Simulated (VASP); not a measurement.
Output of a VASP run:

### OSZICAR
```
       N       E                     dE             d eps       ncg     rms          rms(c)
DAV:   1    -0.423786740612E+01   -0.42379E+01   -0.15609E-04   459   0.304E-02    0.633E-02
DAV:   2    -0.423783634021E+01    0.31066E-04   -0.21976E-04   448   0.396E-02    0.349E-02
DAV:   3    -0.423783516995E+01    0.11703E-05   -0.13689E-05   393   0.124E-02    0.174E-02
DAV:   4    -0.423783515271E+01    0.17242E-07   -0.67869E-07   359   0.365E-03
   1 F= -.42378352E+01 E0= -.42374804E+01  d E =-.106437E-02
```

### OUTCAR
```
------------------------ aborting loop because EDIFF is reached ----------------------------------------
  FORCE on cell =-STRESS in cart. coord.  units (eV):
  Direction    XX          YY          ZZ          XY          YZ          ZX
  --------------------------------------------------------------------------------------
  Total        0.1681174      0.1681174     -0.1102918     -0.0000000      0.0000000     -0.0000000
  in kB        0.6792117      0.6792116     -0.4455904     -0.0000001      0.0000000     -0.0000000
  external PRESSURE =       0.3042777 kB  Pullay stress =       0.0000000 kB
  volume of cell :      396.57
      direct lattice vectors                 reciprocal lattice vectors
     4.256344613  0.000000000  0.000000000     0.234943382  0.135644664  0.000000000
    -2.128172801  3.686102354  0.000000000     0.000000000  0.271289265  0.000000000
     0.000000000  0.000000000 25.276318672     0.000000000  0.000000000  0.039562723
 POSITION                                       TOTAL-FORCE (eV/Angst)
 -----------------------------------------------------------------------------------
     -0.00000      2.45740      9.21330         0.000000     -0.000000      0.012109
      0.00000      0.00000     12.63816         0.000000      0.000000      0.000000
      2.12817      1.22870     16.06302        -0.000000      0.000000     -0.012109
 -----------------------------------------------------------------------------------
    total drift:                                0.000000      0.000000      0.000000
  FREE ENERGIE OF THE ION-ELECTRON SYSTEM (eV)
  ---------------------------------------------------
  free  energy   TOTEN  =        -4.2378351527 eV

  energy  without entropy=       -4.2367707842  energy(sigma->0) =       -4.23748036

 total charge

# of ion       s       p       d       tot
------------------------------------------
    1        2.073   5.697   0.118   7.888
    2        2.066   5.708   0.133   7.907
    3        2.073   5.697   0.118   7.888
--------------------------------------------------
tot          6.212  17.102   0.368  23.682
```
(Selected blocks of OUTCAR.)

POSCAR:
```
Sr(111) slab
1
    4.2563446125     0.0000000000     0.0000000000
   -2.1281728013     3.6861023536     0.0000000000
    0.0000000000     0.0000000000    25.2763186717
Sr
3
Direct
  0.3333330000   0.6666670000   0.3645032384
  0.0000000000   0.0000000000   0.5000000000
  0.6666670000   0.3333330000   0.6354967616
```

### Question
Reconstruct the remaining input files.

### Answer
This is not unique; one that fits is the input of the run itself, PBE GGA, plane waves, VASP's PBE PAW potentials (set 64).

### KPOINTS
```
Automatic mesh
0
Gamma
8 8 1
0 0 0
```

### INCAR
```
SIGMA=0.1
LMAXMIX=4
PREC=Normal
NELM=100   ! most electronic steps
LVHAR=.True.
SYSTEM=Sr(111) slab
DIPOL=0.5 0.5 0.5
ALGO=Normal
LREAL=.False.
ISMEAR=1   ! Methfessel-Paxton
IDIPOL=3
GGA=PE
LORBIT=11
LDIPOL=.True.
NELMIN=4
EDIFF=1E-6   ! SCF stop (eV)
ENCUT=400   ! plane-wave cut-off (eV)
LASPH=.True.
LCHARG=.False.
LWAVE=.False.
```

POTCAR, in this order: Sr_sv (PBE.64 set). Program: vasp_std. Read from the step before: WAVECAR.

The cell is a thin slab with vacuum, built from Sr (fcc): (111) face.
